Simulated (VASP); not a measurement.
Computed with PBE GGA, VASP's PBE PAW potentials (set 64) (plane waves; VASP).

Gaps are without spin-orbit coupling.

- volume per atom = 10.88 Å³/atom
- band gap (over mesh and band path) = 3.80 eV
- smallest direct gap (over mesh and band path) = 3.80 eV

Q: Which relaxed crystal gives these values?
A. RbCl, Fm-3m (225)
B. BP, F-43m (216)
C. HfO2, Fm-3m (225)
D. NaF, Fm-3m (225)

A: C, HfO2, Fm-3m (225)
